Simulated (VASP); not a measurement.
Computed with PBEsol GGA, VASP's PBE PAW potentials (set 64) (plane waves; VASP).

Input for VASP

POSCAR:
```
Cs2O
6.743240
  0.3054660202   0.1763608879   0.9999999940
 -0.3054660202   0.1763608879   0.9999999940
  0.0000000000  -0.3527217758   0.9999999940
Cs O
2 1
Cartesian
 -0.0000000000  -0.0000000000   0.7754915524
  0.0000000000  -0.0000000000   2.2245084295
  0.0000000000   0.0000000000   0.0000000000
```

**INCAR**
```
LWAVE=.False.
PREC=Accurate
GGA=PS
LORBIT=11   # lm-projected
ISMEAR=0
NELM=100
LASPH=.True.
LREAL=.False.   # projection in real space or not
SIGMA=0.05   # width (eV)
SYSTEM=Cs2O
ICHARG=11   # fixed density
ENCUT=520   # plane-wave cut-off (eV)
EDIFF=1E-7   # SCF stop (eV)
ALGO=Normal
LMAXMIX=4
LCHARG=.False.
```

KPOINTS:
```
k-points along high-symmetry lines
12
Line-mode
Reciprocal
  0.000000   0.000000   0.000000 ! GAMMA
  0.500000   0.500000   0.500000 ! T

  0.500000   0.500000   0.500000 ! T
  0.811511   0.188489   0.500000 ! H_2

  0.500000  -0.188489   0.188489 ! H_0
  0.500000   0.000000   0.000000 ! L

  0.500000   0.000000   0.000000 ! L
  0.000000   0.000000   0.000000 ! GAMMA

  0.000000   0.000000   0.000000 ! GAMMA
  0.344245  -0.344245   0.000000 ! S_0

  0.655755   0.000000   0.344245 ! S_2
  0.500000   0.000000   0.500000 ! F

  0.500000   0.000000   0.500000 ! F
  0.000000   0.000000   0.000000 ! GAMMA
```

POTCAR, in this order: Cs_sv O (PBE.64 set). Program: vasp_std. Read from the step before: CHGCAR.

Output

OSZICAR:
```
       N       E                     dE             d eps       ncg     rms          rms(c)
DAV:   1     0.152204208478E+03    0.15220E+03   -0.10352E+04  2688   0.127E+03
DAV:   2     0.237933345562E+01   -0.14982E+03   -0.14761E+03  3712   0.222E+02
DAV:   3    -0.974202553069E+01   -0.12121E+02   -0.11862E+02  3192   0.683E+01
DAV:   4    -0.989015881927E+01   -0.14813E+00   -0.14812E+00  3496   0.780E+00
DAV:   5    -0.989106593516E+01   -0.90712E-03   -0.90710E-03  3520   0.575E-01
DAV:   6    -0.989107238237E+01   -0.64472E-05   -0.64468E-05  3560   0.557E-02
DAV:   7    -0.989107246865E+01   -0.86284E-07   -0.86284E-07  3680   0.588E-03
   1 F= -.98910725E+01 E0= -.98910725E+01  d E =-.153249E-11
```

### OUTCAR
```
 val. band max:        1.7352182803   @ k =   0.5000   0.0000   0.0000

 cond. band min:       2.7529086009   @ k =   0.0000   0.0000   0.0000



 k-point     1 :       0.0000    0.0000    0.0000
  band No.  band energies     occupation
      1     -19.7629      2.00000
      2     -19.4449      2.00000
      3     -12.8851      2.00000
      4      -6.9342      2.00000
      5      -5.8995      2.00000
      6      -5.8995      2.00000
      7      -5.7555      2.00000
      8      -5.7332      2.00000
      9      -5.7332      2.00000
     10       0.8222      2.00000
     11       1.1667      2.00000
     12       1.1667      2.00000
     13       2.7529      0.00000
     14       5.4675      0.00000
     15       6.8667      0.00000
     16       6.9478      0.00000

 k-point     2 :       0.0455    0.0455    0.0455
  band No.  band energies     occupation
      1     -19.7620      2.00000
      2     -19.4460      2.00000
      3     -12.8848      2.00000
      4      -6.9292      2.00000
      5      -5.8988      2.00000
      6      -5.8988      2.00000
      7      -5.7627      2.00000
      8      -5.7339      2.00000
      9      -5.7339      2.00000
     10       0.8203      2.00000
     11       1.1670      2.00000
     12       1.1670      2.00000
     13       2.7702      0.00000
     14       5.4622      0.00000
     15       6.8509      0.00000
     16       6.9548      0.00000

 k-point     3 :       0.0909    0.0909    0.0909
  band No.  band energies     occupation
      1     -19.7593      2.00000
      2     -19.4491      2.00000
      3     -12.8838      2.00000
      4      -6.9142      2.00000
      5      -5.8968      2.00000
      6      -5.8968      2.00000
      7      -5.7843      2.00000
      8      -5.7362      2.00000
      9      -5.7362      2.00000
     10       0.8149      2.00000
     11       1.1677      2.00000
     12       1.1677      2.00000
     13       2.8214      0.00000
     14       5.4459      0.00000
...
```

The density is held fixed in this step, so its total energy and stress have no physical meaning. Unless said otherwise, spin-orbit coupling is left out, though it shifts the bands of the heavy elements here.

The structure comes from a computed database's Cs2O entry (R-3m); how it stands against other phases isn't given here. It was relaxed first.
